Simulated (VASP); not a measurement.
# NbP: cell size and functional, part 2 of 3

How much does the relaxed cell of NbP depend on the functional? The starting structure is a computed structure from the Materials Project. The first relaxation on each setting starts from this cell expanded by 3 % in volume.

VASP 6.6.1.

Results so far: PBEsol 15.53 Å³ an atom; LDA 15.30 Å³ an atom.

### 4. Relaxation with PBE

Level of this step: PBE; plane waves and PAW (Nb_sv, P) (VASP).

PBE, the usual starting point, adds the gradient of the density. This run starts from the cell of an earlier relaxation, which isn't shown; the restart sets up the plane waves anew.

File INCAR:

```
SYSTEM = NbP
PREC = Accurate
ENCUT = 450
EDIFF = 1E-06
NELM = 100
ISMEAR = 1
SIGMA = 0.15
LREAL = .FALSE.
ALGO = Normal
GGA = PE
NBANDS = 24
LASPH = .TRUE.
LORBIT = 11
LWAVE = .FALSE.
LCHARG = .FALSE.
KPAR = 8
IBRION = 2
NSW = 50
ISIF = 3
EDIFFG = -0.006
```

File POSCAR:

```
NbP
1.0
    0.0000000000     -3.3444456397      0.0000000000
   -3.3444456397      0.0000000000      0.0000000000
    1.6722228198     -1.6722228198     -5.7096450197
Nb P
2 2
Direct
    0.2500415490      0.2499584510      0.4999169021
    0.5000415490      0.4999584510      0.9999169021
    0.8325870210      0.6674129790      0.3348259579
    0.0825870210      0.9174129790      0.8348259579
```

File KPOINTS:

```
Automatic mesh
0
Gamma
12 12 12
0 0 0
```

PAW data sets: Nb_sv and P (PBE family, release 64).

Launch:

```
> mpirun -np 8 vasp_std
```

Output:

```text
[banner, memory and clock lines left out]
running    8 mpi-ranks, on    1 nodes
[...]
[... a notice as in an earlier step ...]

 LDA part: xc-table for (Slater+PW92), standard interpolation
 POSCAR, INCAR and KPOINTS ok, starting setup
[...]
entering main loop
       N       E                     dE             d eps       ncg     rms          rms(c)
DAV:   1     0.316319570434E+03    0.31632E+03   -0.18021E+04  7824   0.134E+03
DAV:   2    -0.109278881098E+02   -0.32725E+03   -0.32032E+03  9488   0.495E+02
DAV:   3    -0.362427630488E+02   -0.25315E+02   -0.24970E+02 14424   0.101E+02
DAV:   4    -0.376154440535E+02   -0.13727E+01   -0.13689E+01 11648   0.204E+01
[...]
DAV:  11    -0.353183909373E+02    0.32990E-04   -0.14363E-04 12032   0.943E-02    0.232E-02
DAV:  12    -0.353183888959E+02    0.20415E-05   -0.77313E-06 11272   0.277E-02    0.539E-03
DAV:  13    -0.353183884586E+02    0.43731E-06   -0.58486E-07  7768   0.648E-03
   1 F= -.35318388E+02 E0= -.35318394E+02  d E =-.353184E+02
[...]
reached required accuracy - stopping structural energy minimisation
```

Run time: 28 s. Hardware: 8 MPI ranks of Intel Xeon Platinum 8259CL at 2.50GHz (Skylake/Cascade Lake), shared host; peak memory 2.4 GiB.

From OUTCAR (step 4):

```text
  Total       -0.0151002     -0.0151002     -0.0114452     -0.0000000      0.0000000     -0.0000000
  in kB       -0.3788238     -0.3788238     -0.2871278     -0.0000000      0.0000000     -0.0000000
  external PRESSURE =      -0.3482585 kB  Pullay stress =       0.0000000 kB

 POSITION                                       TOTAL-FORCE (eV/Angst)
 -----------------------------------------------------------------------------------
      0.00000     -1.67222     -2.85435        -0.000000      0.000000     -0.000716
      0.00000     -3.34445     -5.70917        -0.000000      0.000000     -0.000716
     -1.67222     -3.34445     -1.91174         0.000000     -0.000000      0.000716
     -1.67222     -1.67222     -4.76656         0.000000     -0.000000      0.000716
 -----------------------------------------------------------------------------------
    total drift:                                0.000001     -0.000000      0.000171

  FREE ENERGIE OF THE ION-ELECTRON SYSTEM (eV)
  ---------------------------------------------------
  free  energy   TOTEN  =       -35.3183884586 eV

  energy  without entropy=      -35.3184062087  energy(sigma->0) =      -35.31839438

[... 2 parts as in an earlier step ...]

[... 2 further parts left out ...]
[key lines of the parts left out:]
E-fermi :  10.6695
```

With PBE the relaxed cell holds 15.966 Å³ an atom, -0.85 % against the starting cell, with a = 3.344 Å and c = 11.419 Å. That is +2.80 % from PBEsol. Pressures at 0.985 and 1.015 times this volume, from two more relaxations that aren't shown, give a bulk modulus of 186.8 GPa.

### 5. Relaxation with PBEsol + D3(BJ)

D3 with Becke-Johnson damping keeps a finite attraction at short range. This run starts from the cell of an earlier relaxation, which isn't shown; the restart sets up the plane waves anew.

INCAR: that of step 4 with these lines changed.

```diff
@@ -9,3 +9,4 @@
 ALGO = Normal
-GGA = PE
+GGA = PS
+IVDW = 12
 NBANDS = 24
```

File POSCAR:

```
NbP
1.0
    0.0000000000     -3.2915496835      0.0000000000
   -3.2915496835      0.0000000000      0.0000000000
    1.6457748417     -1.6457748417     -5.5603770765
Nb P
2 2
Direct
    0.2504280415      0.2495719585      0.4991439170
    0.5004280415      0.4995719585      0.9991439170
    0.8322005285      0.6677994715      0.3355989430
    0.0822005285      0.9177994715      0.8355989430
```

KPOINTS is that of step 4.

Launch:

```
> mpirun -np 8 vasp_std
```

Output:

```text
[banner, memory and clock lines left out]
running    8 mpi-ranks, on    1 nodes
[...]
[... a notice as in an earlier step ...]

 [... a notice as in an earlier step ...]

 LDA part: xc-table for (Slater+PW92), standard interpolation
 POSCAR, INCAR and KPOINTS ok, starting setup
[...]
entering main loop
       N       E                     dE             d eps       ncg     rms          rms(c)
DAV:   1     0.317829557298E+03    0.31783E+03   -0.17993E+04  7832   0.135E+03
DAV:   2    -0.127103853868E+02   -0.33054E+03   -0.32329E+03  9472   0.500E+02
DAV:   3    -0.386561607000E+02   -0.25946E+02   -0.25553E+02 14576   0.103E+02
DAV:   4    -0.399462390826E+02   -0.12901E+01   -0.12867E+01 11328   0.200E+01
[...]
DAV:  10    -0.377964668429E+02   -0.21606E-03   -0.16047E-03 10216   0.396E-01    0.591E-02
DAV:  11    -0.377964397366E+02    0.27106E-04   -0.12419E-04 11064   0.850E-02    0.218E-02
DAV:  12    -0.377964388310E+02    0.90559E-06   -0.76173E-06 11280   0.271E-02
[...]
DAV:   4    -0.377940917632E+02   -0.19160E-05   -0.29248E-05 14528   0.231E-02    0.869E-03
DAV:   5    -0.377940956927E+02   -0.39295E-05   -0.81943E-06 13720   0.193E-02    0.721E-03
DAV:   6    -0.377940977834E+02   -0.20907E-05   -0.19631E-06  8576   0.925E-03    0.742E-04
DAV:   7    -0.377940976857E+02    0.97657E-07   -0.29260E-07  7032   0.468E-03
   2 F= -.40252476E+02 E0= -.40252435E+02  d E =0.675920E-05
 trial-energy change:    0.000007  1 .order    0.000008   -0.000030    0.000046
 step:   0.4007(harm=  0.4007)  dis= 0.00002  next Energy=   -40.252489 (dE=-0.611E-05)
[...]
N       E                     dE             d eps       ncg     rms          rms(c)
DAV:   1    -0.377955895089E+02   -0.14917E-02   -0.30579E-03  9784   0.603E-01    0.717E-02
DAV:   2    -0.377955288364E+02    0.60672E-04   -0.32187E-04 12344   0.170E-01    0.294E-02
DAV:   3    -0.377955111923E+02    0.17644E-04   -0.49419E-05 14616   0.565E-02    0.101E-02
DAV:   4    -0.377955105375E+02    0.65487E-06   -0.10169E-05 12288   0.138E-02    0.481E-03
DAV:   5    -0.377955103367E+02    0.20082E-06   -0.20326E-06  7952   0.122E-02
   3 F= -.40252489E+02 E0= -.40252445E+02  d E =-.641185E-05
[...]
reached required accuracy - stopping structural energy minimisation
```

Run time: 51 s. Hardware: 8 MPI ranks; peak memory 2.4 GiB; 6.7 min of CPU time.

OUTCAR, selected parts (step 5):

```text
 Edisp (eV)   -2.45838

 Edisp (eV)   -2.45698

  Total       0.01844     0.01844     0.00133     0.00000    -0.00000     0.00000
  in kB       0.49054     0.49054     0.03534     0.00000    -0.00000     0.00000
  external pressure =        0.34 kB  Pullay stress =        0.00 kB

 POSITION                                       TOTAL-FORCE (eV/Angst)
 -----------------------------------------------------------------------------------
     -0.00000     -1.64565     -2.77485         0.000000     -0.000000      0.000800
     -0.00000     -3.29129     -5.55444         0.000000     -0.000000      0.000800
     -1.64565     -3.29129     -1.86564        -0.000000      0.000000     -0.000800
     -1.64565     -1.64565     -4.64523        -0.000000      0.000000     -0.000800
 -----------------------------------------------------------------------------------
    total drift:                                0.000003     -0.000002      0.000086

  FREE ENERGIE OF THE ION-ELECTRON SYSTEM (eV)
  ---------------------------------------------------
  free  energy   TOTEN  =       -40.2524892071 eV

  energy  without entropy=      -40.2523574019  energy(sigma->0) =      -40.25244527

[... 2 parts as in an earlier step ...]

[... 2 further parts left out ...]
[key lines of the parts left out:]
E-fermi :  11.3693
```

With PBEsol + D3(BJ) the relaxed cell holds 15.055 Å³ an atom, -6.51 % against the starting cell, with a = 3.291 Å and c = 11.118 Å. That is -3.07 % from PBEsol. Pressures at 0.985 and 1.015 times this volume, from two more relaxations that aren't shown, give a bulk modulus of 214.6 GPa.

### 6. Relaxation with r2SCAN

r2SCAN adds the kinetic-energy density, costs more than a GGA and is run with LASPH. This run starts from the cell of an earlier relaxation, which isn't shown; the restart sets up the plane waves anew.

INCAR: that of step 5 with these lines changed.

```diff
@@ -9,6 +9,5 @@
 ALGO = Normal
-GGA = PS
-IVDW = 12
+METAGGA = R2SCAN
+LASPH = .TRUE.
 NBANDS = 24
-LASPH = .TRUE.
 LORBIT = 11
```

File POSCAR:

```
NbP
1.0
    0.0000000000     -3.3364628149      0.0000000000
   -3.3364628149      0.0000000000      0.0000000000
    1.6682314074     -1.6682314074     -5.7227021645
Nb P
2 2
Direct
    0.2498397665      0.2501602335      0.5003204670
    0.4998397665      0.5001602335      0.0003204670
    0.8327888035      0.6672111965      0.3344223930
    0.0827888035      0.9172111965      0.8344223930
```

KPOINTS is that of step 5.

Launch:

```
> mpirun -np 8 vasp_std
```

Output:

```text
[banner, memory and clock lines left out]
running    8 mpi-ranks, on    1 nodes
[...]
[... a notice as in an earlier step ...]

 [... a notice as in an earlier step ...]

 LDA part: xc-table for (None), standard interpolation
 POSCAR, INCAR and KPOINTS ok, starting setup
[...]
entering main loop
       N       E                     dE             d eps       ncg     rms          rms(c)
DAV:   1     0.278184289291E+03    0.27818E+03   -0.18505E+04  7840   0.138E+03
DAV:   2    -0.582803269810E+02   -0.33646E+03   -0.32930E+03  9504   0.512E+02
DAV:   3    -0.860341797654E+02   -0.27754E+02   -0.27361E+02 14912   0.105E+02
DAV:   4    -0.875898178980E+02   -0.15556E+01   -0.15492E+01 11376   0.212E+01
[...]
DAV:  12    -0.720579697284E+02    0.30996E-05   -0.15089E-05 11664   0.396E-02    0.112E-02
DAV:  13    -0.720579684916E+02    0.12368E-05   -0.20444E-06  7944   0.115E-02    0.347E-03
DAV:  14    -0.720579687726E+02   -0.28098E-06   -0.41969E-07  7328   0.646E-03
   1 F= -.72057969E+02 E0= -.72057998E+02  d E =-.720580E+02
[...]
reached required accuracy - stopping structural energy minimisation
```

The job ended after 85 s (8 MPI ranks; peak memory 2.4 GiB).

OUTCAR, selected parts (step 6):

```text
  Total       -0.0035590     -0.0035590      0.0018963      0.0000000     -0.0000000      0.0000000
  in kB       -0.0895077     -0.0895077      0.0476906      0.0000000     -0.0000000      0.0000000
  external PRESSURE =      -0.0437749 kB  Pullay stress =       0.0000000 kB

 POSITION                                       TOTAL-FORCE (eV/Angst)
 -----------------------------------------------------------------------------------
     -0.00000     -1.66823     -2.86319         0.000000     -0.000000      0.005664
     -1.66823     -1.66823     -0.00183         0.000000     -0.000000      0.005664
     -1.66823     -3.33646     -1.91380        -0.000000      0.000000     -0.005664
     -1.66823     -1.66823     -4.77515        -0.000000      0.000000     -0.005664
 -----------------------------------------------------------------------------------
    total drift:                               -0.000036      0.000036      0.000452

  FREE ENERGIE OF THE ION-ELECTRON SYSTEM (eV)
  ---------------------------------------------------
  free  energy   TOTEN  =       -72.0579687726 eV

  energy  without entropy=      -72.0580562503  energy(sigma->0) =      -72.05799793

[... 2 parts as in an earlier step ...]

[... 2 further parts left out ...]
[key lines of the parts left out:]
E-fermi :  10.7272
```

With r2SCAN the relaxed cell holds 15.926 Å³ an atom, -1.10 % against the starting cell, with a = 3.336 Å and c = 11.445 Å. That is +2.54 % from PBEsol. Pressures at 0.985 and 1.015 times this volume, from two more relaxations that aren't shown, give a bulk modulus of 194.9 GPa.

### 7. Relaxation with PBEsol+U (Nb d 2 eV)

The U is chosen by hand, not computed for this crystal, and pushes the named shell towards whole occupations. This run starts from the cell of an earlier relaxation, which isn't shown; the restart sets up the plane waves anew.

INCAR: that of step 6 with these lines changed.

```diff
@@ -9,5 +9,12 @@
 ALGO = Normal
-METAGGA = R2SCAN
+GGA = PS
+NBANDS = 24
+LDAU = .TRUE.
+LDAUTYPE = 2
+LDAUL = 2 -1
+LDAUU = 2 0
+LDAUJ = 0 0
+LDAUPRINT = 1
 LASPH = .TRUE.
-NBANDS = 24
+LMAXMIX = 4
 LORBIT = 11
```

File POSCAR:

```
NbP
1.0
    0.0000000000     -3.3336373745      0.0000000000
   -3.3336373745      0.0000000000      0.0000000000
    1.6668186872     -1.6668186872     -5.6799516309
Nb P
2 2
Direct
    0.2500926082      0.2499073918      0.4998147836
    0.5000926082      0.4999073918      0.9998147836
    0.8325359618      0.6674640382      0.3349280764
    0.0825359618      0.9174640382      0.8349280764
```

KPOINTS is that of step 6.

Launch:

```
> mpirun -np 8 vasp_std
```

Output:

```text
[... set-up lines as in an earlier step ...]
 entering main loop
       N       E                     dE             d eps       ncg     rms          rms(c)
DAV:   1     0.316143196731E+03    0.31614E+03   -0.18049E+04  7840   0.135E+03
DAV:   2    -0.104072468643E+02   -0.32655E+03   -0.31960E+03  9784   0.500E+02
DAV:   3    -0.353981850285E+02   -0.24991E+02   -0.24669E+02 14368   0.101E+02
DAV:   4    -0.368645016878E+02   -0.14663E+01   -0.14623E+01 11712   0.211E+01
[...]
DAV:  10    -0.341419306301E+02   -0.31891E-03   -0.16120E-03 10288   0.397E-01    0.500E-02
DAV:  11    -0.341419151621E+02    0.15468E-04   -0.11515E-04 12096   0.785E-02    0.220E-02
DAV:  12    -0.341419146100E+02    0.55206E-06   -0.98250E-06 14112   0.261E-02
   1 F= -.34141915E+02 E0= -.34141875E+02  d E =-.341419E+02
[...]
2 F= -.34141908E+02 E0= -.34141861E+02  d E =0.669863E-05
[...]
3 F= -.34141919E+02 E0= -.34141875E+02  d E =-.392509E-05
[...]
4 F= -.34141918E+02 E0= -.34141876E+02  d E =-.346643E-05
[...]
reached required accuracy - stopping structural energy minimisation
```

Run time: 57 s. Hardware: 8 MPI ranks; peak memory 2.4 GiB; 7.5 min of CPU time.

From OUTCAR (step 7):

```text
  Total        0.0135682      0.0135682     -0.0017556      0.0000000      0.0000000     -0.0000000
  in kB        0.3444616      0.3444616     -0.0445707      0.0000000      0.0000000     -0.0000000
  external PRESSURE =       0.2147842 kB  Pullay stress =       0.0000000 kB

 POSITION                                       TOTAL-FORCE (eV/Angst)
 -----------------------------------------------------------------------------------
     -0.00000     -1.66676     -2.83856         0.000000     -0.000000      0.000216
     -0.00000     -3.33352     -5.67816         0.000000     -0.000000      0.000216
     -1.66676     -3.33352     -1.90211        -0.000000      0.000000     -0.000216
     -1.66676     -1.66676     -4.74171        -0.000000      0.000000     -0.000216
 -----------------------------------------------------------------------------------
    total drift:                                0.000001     -0.000001     -0.000013

  FREE ENERGIE OF THE ION-ELECTRON SYSTEM (eV)
  ---------------------------------------------------
  free  energy   TOTEN  =       -34.1419180764 eV

  energy  without entropy=      -34.1417930572  energy(sigma->0) =      -34.14187640

[... 2 parts as in an earlier step ...]

[... 2 further parts left out ...]
[key lines of the parts left out:]
E-fermi :  10.9364
```

With PBEsol+U (Nb d 2 eV) the relaxed cell holds 15.777 Å³ an atom, -2.02 % against the starting cell, with a = 3.334 Å and c = 11.358 Å. That is +1.58 % from PBEsol. Pressures at 0.985 and 1.015 times this volume, from two more relaxations that aren't shown, give a bulk modulus of 198.4 GPa.

(Part 2 of 3 ends here.)

[Lines on the potential files, build, host, timing and source positions are cut from VASP's logs without a mark.]

[Logs are printed without paths, hosts, clocks, repeated set-up lines and the standing remarks that a program may print on its own settings, such as how far it seeks lower states.]

[Hosts, paths, dates, database ids (printed as entryN), source tags and the programs' standing remarks are cut or masked in the printed files.]
